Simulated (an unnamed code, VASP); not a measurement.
**GaN in two plane-wave programs**

Aim: how closely do two programs agree when they are given the same cell, functional and k mesh? The cell is generated by rule, not measured, and may not be a known phase. Of the first pair: The structure shown is the start of the unnamed-code relaxation below; VASP solves that cell, so the two are compared at the walk's first step.

Calculated with the unnamed code; plane waves, with VASP 6.6.1 beside it; PBE.

## Step 1: Set-up

It takes space group R3m (No. 160, trigonal). The conventional cell has a = 3.111 Å, b = 3.111 Å, c = 8.063 Å, α = 90.00°, β = 90.00°, γ = 120.00°. Ga has 4 N at 1.92 to 2.02 Å nearest. Nearest to N lie 4 Ga at 1.92 to 2.02 Å. Farther neighbours and most contacts between anions are not listed.

## Step 2: unnamed code: relaxation, PBE

The unnamed code runs on its default PAW (the set named soft_2) files.

The two programs are compared at the cell with which this relaxation starts, whose forces are those of its first step.

Contents of input.yaml:

```yaml
crystal:
  lattice:
    - [3.111, 0.0, 0.0]
    - [-1.5555, 2.6942050312, 0.0]
    - [0.0, 0.0, 8.0631591837]
  atoms:
    - { symbol: Ga, position: [0.0, 0.0, 0.0] }
    - { symbol: "N", position: [0.0, 0.0, 0.25] }
    - { symbol: Ga, position: [0.3333333333, 0.6666666667, 0.3333333333] }
    - { symbol: "N", position: [0.3333333333, 0.6666666667, 0.5833333333] }
    - { symbol: Ga, position: [0.6666666667, 0.3333333333, 0.6666666667] }
    - { symbol: "N", position: [0.6666666667, 0.3333333333, 0.9166666667] }
kpoints:
  mp_grid: { grid: [8, 8, 4] }
scf:
  occupations: { method: fixed }
  max_iter: 120
hamiltonian:
  xc: pbe
output: {}
relax:
  f_tol: 0.01
  max_steps: 40
  cell: { fix: [a, b, angles] }
```

The run is started by

```
$ dft run input.yaml --threads 4 --pin off --max-ram 10240MiB --backend cpu --events-out ev --progress --plain --runs-dir out
```

Numbers of over 12 decimals in the logs are rounded to 6 here.

Log:

```text
Engine: dft, aarch64-unknown-linux-gnu
Pseudopotentials: kind: paw
Pseudopotential: Ga, paw, valence charge 13, recommended cutoff 420 eV (normal), Ga.paw
Pseudopotential: N, paw, valence charge 5, recommended cutoff 420 eV (normal), N.paw
Functional definition: PBE
  parameter kappa = 0.804
  parameter beta = 0.066725
  exchange = pbe_x(kappa = kappa, mu = beta*pi^2/3)
  correlation = pbe_c(beta = beta)
Crystal: 6 atoms, lattice volume = 67.583 Å³
Basis set: ecut = 420 eV, 1335 PW (Γ), exchange–correlation on 48×48×108 points (8 copies of the dense FFT grid, shifted against one another)
Bands: 33, of which v1, the nominal top of the filled ones, is band 27 counted from 1 (26 counted from 0)
Symmetry: 18 space group operations
Space group: R3m (ITA 160), of the structure as read, at distance tolerance 4.1e-5 Å
k-points: 35 of 256 (time reversal used)
Non-local potential: Ga, projectors of the file, l = 0: 2, l = 1: 2, l = 2: 3, l = 3: 1
Non-local potential: N, projectors of the file, l = 0: 2, l = 1: 2, l = 2: 1
PAW form: soft (Blöchl's): semilocal exchange-correlation on the pseudo side does not see the compensation charge
PAW one-centre angular grid: Ga, 590 points (default); XC on 64 Gauss nodes
PAW one-centre angular grid: N, 110 points (default); XC on 64 Gauss nodes
Initial density: superposition of atomic densities (neutral atoms: chi_scale 0, normalization atom), corrected by the library's trained network
Initial wavefunctions: pseudopotential atomic-orbital guess
Functional: x = pbe(κ = 0.804, μ = 0.219515), c = pbe(β = 0.066725)
SCF iter   1: F=—  HF=-12503.473245 eV  |F-HF|=—  |Δ(HF+E_count)|=         —  Δρ=9.02e-4  dr2=2.26e-4  ethr=1.77e-3  ⟨swp⟩=4.9  Hψ=3783  notcnv=0  defer=131
preconditioner: auto → Resta (q_TF=auto, 2.628 Å⁻¹)  ε∞=5.0  [insulator: Δε(μ)=1.650 eV  Ē_g=16.608 eV  n_scr=24 (ndim 8)  ℏωp=33.2 eV  f_vac=0.000  ε∞_Penn≈5.0]
SCF iter   2: F=—  HF=-12503.473932 eV  |F-HF|=—  |Δ(HF+E_count)|=   6.87e-4  Δρ=5.19e-4  dr2=9.16e-5  ethr=4.18e-7  ⟨swp⟩=2.8  Hψ=2553  notcnv=0  defer=137
SCF iter   3: F=—  HF=-12503.474172 eV  |F-HF|=—  |Δ(HF+E_count)|=   2.40e-4  Δρ=2.20e-4  dr2=2.25e-5  ethr=1.70e-7  ⟨swp⟩=2.0  Hψ=1941  notcnv=0  defer=43
automatic band count: iteration 3 solves 32 bands in place of 33: the levels show a gap, and the empty bands left out lie too high to hold charge; the band table lists the bands solved (type scf.n_extra_bands for more)
SCF iter   4: F=—  HF=-12503.474200 eV  |F-HF|=—  |Δ(HF+E_count)|=   2.78e-5  Δρ=6.25e-5  dr2=2.00e-6  ethr=4.16e-8  ⟨swp⟩=2.0  Hψ=2037  notcnv=0  defer=104
SCF iter   5: F=—  HF=-12503.474201 eV  |F-HF|=—  |Δ(HF+E_count)|=   8.63e-7  Δρ=2.70e-5  dr2=4.56e-7  ethr=3.70e-9  ⟨swp⟩=2.9  Hψ=2034  notcnv=0  defer=104
SCF iter   6: F=-12503.474201 eV  HF=-12503.474201 eV  |F-HF|=4.21e-8  |Δ(HF+E_count)|=   2.01e-7  Δρ=7.83e-6  dr2=4.24e-8  ethr=1.85e-10  ⟨swp⟩=2.7  Hψ=4336  notcnv=0
SCF 1 converged in 6 iterations: F = -12503.474201 eV  dr2 = 4.24e-8
  greatest PAW one-centre occupation: 0.995 electrons in one spin orbital (limit 2), on the Ga atom at site 4 (counted from 0), in its partial waves of l = 2
relax step   1: F+E_penalty+E_count = -12503.47420087 eV  Δ(F+E_penalty+E_count) = +0.000e0 eV  max|allowed force component| = 4.879e-1 eV/Å  Δτ_max = 0.0000 Å  P = +9.099 GPa  Ω = 67.583 Å³  fix = [a, b, alpha, beta, gamma]  reactions: a +16.322, b +16.322 GPa  (6 SCF iters, dr2 threshold 1.00e-7 eV, accepted)
[...]
relax step   5: F+E_penalty+E_count = -12503.51741123 eV  Δ(F+E_penalty+E_count) = -5.384e-5 eV  max|allowed force component| = 7.968e-5 eV/Å  Δτ_max = 0.0001 Å  P = +10.100 GPa  Ω = 66.983 Å³  energy of the carried Pulay correction = +1.953e-3 eV  fix = [a, b, alpha, beta, gamma]  reactions: a +15.150, b +15.150 GPa  (3 SCF iters, dr2 threshold 3.34e-8 eV, accepted)
[...]
relax step   6: F+E_penalty+E_count = -12503.51571464 eV  Δ(F+E_penalty+E_count) = +1.697e-3 eV  max|allowed force component| = 1.866e-4 eV/Å  Δτ_max = 0.0000 Å  P = +10.067 GPa  Ω = 66.983 Å³  fix = [a, b, alpha, beta, gamma]  reactions: a +15.138, b +15.138 GPa  stress off target by 7.63e-2 GPa on what of the cell is left free  SCF on the basis re-selected at this cell (its energy is not comparable with the rows above)  (6 SCF iters)
[...]
relax step   7: F+E_penalty+E_count = -12503.51575573 eV  Δ(F+E_penalty+E_count) = -4.109e-5 eV  max|allowed force component| = 1.257e-4 eV/Å  Δτ_max = 0.0001 Å  P = +10.105 GPa  Ω = 66.971 Å³  energy of the carried Pulay correction = +3.833e-5 eV  fix = [a, b, alpha, beta, gamma]  reactions: a +15.158, b +15.158 GPa  (4 SCF iters, dr2 threshold 1.45e-8 eV, accepted)
[...]
relax step   8: F+E_penalty+E_count = -12503.51574316 eV  Δ(F+E_penalty+E_count) = +1.257e-5 eV  max|allowed force component| = 1.251e-4 eV/Å  Δτ_max = 0.0000 Å  P = +10.105 GPa  Ω = 66.971 Å³  fix = [a, b, alpha, beta, gamma]  reactions: a +15.157, b +15.157 GPa  stress off target by 2.48e-4 GPa on what of the cell is left free  SCF on the basis re-selected at this cell (its energy is not comparable with the rows above)  (4 SCF iters)
basis re-selected at this cell: Δ(F+E_penalty+E_count) = +1.257e-5 eV, ΔP = -0.000 GPa vs the last step (what re-selecting the basis moved, of the pressure what is left beyond the Pulay correction that the steps carried, after the strain that the cell walked since its last selection, with what the two solves' SCF thresholds leave and, on support functions, any second-order correction that the steps lacked; it is no m [...]
SCF converged after 4 iterations
Free energy (F): -12503.515743 eV
Harris-Foulkes:  -12503.515743 eV  (|F-HF|=9.09e-12)
Internal energy: -12503.515743 eV  (E = F + TS)
E sigma→0 (E₀):  -12503.515743 eV
Fermi energy:    10.157041 eV
--- Per-component energies (eV) ---
  E_band       = 1.414541
  E_kinetic    = 744.482540
  E_local      = -5790.051866  (includes V_loc(G=0)·N_el)
  E_nonlocal   = 1423.146868
  E_hartree    = 2669.363678
  E_xc         = -387.583642
  E_vxc        = -403.984659  (∫ρ·V_xc dr)
  E_paw        = -6360.505169  (= ΣΔE_a)
  E_vpaw       = -1310.905762  (= ΣTr[D̂ρ^β])
  E_aug_tail   = 0.000059  (compensation charges beyond the density's cutoff)
  E_ewald      = -4802.368210
  E_smearing   = -0.000000  (= −TS)
  E_closure    = -0.000000  (closes the sum)
  Σ components = -12503.515743   (vs F -12503.515743, Δ=0.00e0)
--- Forces (eV/Å), atoms counted from 1 ---
  atom   1  Ga     0.00000000     0.00000000     0.00012479
  atom   2  N      0.00000000    -0.00000000    -0.00012535
  atom   3  Ga     0.00000000     0.00000000     0.00012479
  atom   4  N      0.00000000    -0.00000000    -0.00012535
  atom   5  Ga    -0.00000000     0.00000000     0.00012479
  atom   6  N      0.00000000    -0.00000000    -0.00012535
  max |Σ_I F_I| component: 1.68e-6 eV/Å
--- Stress (GPa, compression-positive) ---
       15.157313      -0.000000      -0.000000
       -0.000000      15.157313      -0.000000
       -0.000000      -0.000000       0.000248
  P = ⅓ Tr σ = 10.1050 GPa (101.050 kbar)
--- Relaxed structure (6 steps of the walk, 6 accepted, 2 SCFs on fresh bases) ---
  F+E_penalty+E_count = -12503.51574316 eV   max|allowed force component| = 1.251e-4 eV/Å   (the final SCF, on the basis selected at the relaxed cell)
  cell:  # Å, volume = 66.9706 Å³
    - [3.111000, 0, 0]
    - [-1.555500, 2.694205, 0]
    - [0, 0, 7.990123]
  atoms:
    - { symbol: Ga, position: [8.178123269127916e-19, 0, 0.00246132] }
    - { symbol: N, position: [-8.178123269127915e-19, 0, 0.247539] }
    - { symbol: Ga, position: [0.333333, 0.666667, 0.335795] }
    - { symbol: N, position: [0.333333, 0.666667, 0.580872] }
    - { symbol: Ga, position: [0.666667, 0.333333, 0.669128] }
    - { symbol: N, position: [0.666667, 0.333333, 0.914205] }
```

Run time: 9.1 s. Hardware: 4 threads of Arm Neoverse V2, shared host; peak memory 0.38 GiB.

In the SCF lines HF is the Harris–Foulkes energy and dr2 the Hartree energy of the density residual, in eV; the loop may stop once dr2 is under the threshold and the program's other checks hold. Hψ counts applications of the Hamiltonian.

## Step 3: VASP: single point, PBE, start cell, pair 1

The same cell, functional and mesh now go to VASP, with its own data sets.

Lines of VASP's logs that name or quote its potential files are left out.

Contents of INCAR:

```
SYSTEM = GaN
PREC = Accurate
ENCUT = 520
EDIFF = 1E-06
NELM = 120
ISMEAR = 0
SIGMA = 0.01
LREAL = .FALSE.
ALGO = Normal
GGA = PE
NBANDS = 33
LORBIT = 11
LWAVE = .FALSE.
LCHARG = .FALSE.
ISIF = 2
LASPH = .TRUE.
GGA_COMPAT = .FALSE.
EFERMI = MIDGAP
KPAR = 2
```

Contents of POSCAR:

```
GaN
1.0
    3.1110000000      0.0000000000      0.0000000000
   -1.5555000000      2.6942050000      0.0000000000
    0.0000000000      0.0000000000      8.0631590000
Ga N
3 3
Direct
    0.0000000000      0.0000000000      0.0000000000
    0.3333333952      0.6666667904      0.3333333747
    0.6666666048      0.3333332096      0.6666666253
    0.0000000000      0.0000000000      0.2500000310
    0.3333333952      0.6666667904      0.5833334057
    0.6666666048      0.3333332096      0.9166666563
```

Contents of KPOINTS:

```
Automatic mesh
0
Gamma
8 8 4
0 0 0
```

The projector-augmented-wave data sets are Ga_d and N (PBE family, release 64).

The run is started by

```
$ mpirun -np 2 vasp_std
```

Log:

```text
[banner, memory and clock lines left out]
running    2 mpi-ranks, on    1 nodes
 distrk:  each k-point on    1 cores,    2 groups
 distr:  one band on    1 cores,    1 groups

 POSCAR found type information on POSCAR GaN
 POSCAR found :  2 types and       6 ions
 LDA part: xc-table for (Slater+PW92), standard interpolation
 POSCAR, INCAR and KPOINTS ok, starting setup
 FFT: planning ... GRIDC
 FFT: planning ... GRID_SOFT
 FFT: planning ... GRID
 WAVECAR not read
 entering main loop
       N       E                     dE             d eps       ncg     rms          rms(c)
DAV:   1     0.491161306466E+03    0.49116E+03   -0.26870E+04  2590   0.304E+03
DAV:   2     0.355197602049E+02   -0.45564E+03   -0.44021E+03  2550   0.612E+02
DAV:   3    -0.381075182236E+02   -0.73627E+02   -0.72461E+02  2624   0.188E+02
DAV:   4    -0.422644091548E+02   -0.41569E+01   -0.41361E+01  3128   0.474E+01
DAV:   5    -0.423393705860E+02   -0.74961E-01   -0.74865E-01  2736   0.637E+00    0.135E+01
DAV:   6    -0.360160449430E+02    0.63233E+01   -0.22359E+01  4262   0.587E+01    0.370E+00
DAV:   7    -0.362411401099E+02   -0.22510E+00   -0.30197E+00  2523   0.116E+01    0.338E+00
DAV:   8    -0.362198632025E+02    0.21277E-01   -0.25960E-01  3719   0.670E+00    0.903E-01
DAV:   9    -0.362081202355E+02    0.11743E-01   -0.76725E-02  3741   0.394E+00    0.372E-01
DAV:  10    -0.362089619658E+02   -0.84173E-03   -0.68557E-03  2672   0.686E-01    0.147E-01
DAV:  11    -0.362090027929E+02   -0.40827E-04   -0.19739E-03  3327   0.659E-01    0.729E-02
DAV:  12    -0.362089985674E+02    0.42255E-05   -0.19280E-04  2698   0.134E-01    0.283E-02
DAV:  13    -0.362089995608E+02   -0.99335E-06   -0.64568E-05  4062   0.678E-02    0.133E-02
DAV:  14    -0.362090001017E+02   -0.54093E-06   -0.11997E-05  2570   0.271E-02    0.861E-03
DAV:  15    -0.362090001440E+02   -0.42242E-07   -0.95950E-07  1373   0.750E-03
   1 F= -.36209000E+02 E0= -.36209000E+02  d E =0.000000E+00
```

(Part 1 of 2 ends here.)

[Lines on the potential files, build, host, timing and source positions are cut from VASP's logs without a mark.]

[Logs are printed without paths, hosts, clocks, repeated set-up lines and the standing remarks that a program may print on its own settings, such as how far it seeks lower states.]

[Hosts, paths, dates, database ids (printed as entryN), source tags and the programs' standing remarks are cut or masked in the printed files.]

[VASP runs that did not converge can be left out without a line of their own.]
